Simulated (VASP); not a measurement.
# FeCo (relaxed from the CuPt structure, space group R-3m): computed properties

The numbers are results of PBEsol GGA, VASP's PBE PAW potentials (set 64) (plane waves; VASP), not measurements. The run had no spin polarisation, so they describe a non-magnetic state. Real Fe–Co alloys are ferromagnetic, with a larger volume per atom and a lower density.

space group: R-3m (166)
cell: a = 2.3977 Å, b = 2.3977 Å, c = 11.8269 Å, α = 90.00°, β = 90.00°, γ = 120.00°
volume per atom: 9.81 Å³/atom
band gap (over mesh and band path): none (metal, semimetal or under 0.01 eV)
density: 9.71 g/cm³

```yaml
crystal:
  lattice:
    - [1.19886, 0.69216, 3.94230]
    - [-1.19886, 0.69216, 3.94230]
    - [0.00000, -1.38432, 3.94230]
  atoms:
    - { symbol: Fe, position: [0.00000, 0.00000, 0.00000] }
    - { symbol: Co, position: [0.50000, 0.50000, 0.50000] }
```

The structure was generated: FeCo was put into the CuPt type (R-3m), which need not be its known phase. It was relaxed first, which changed the volume by +9 %. Symmetry was kept, so distortions that lower it aren't found.
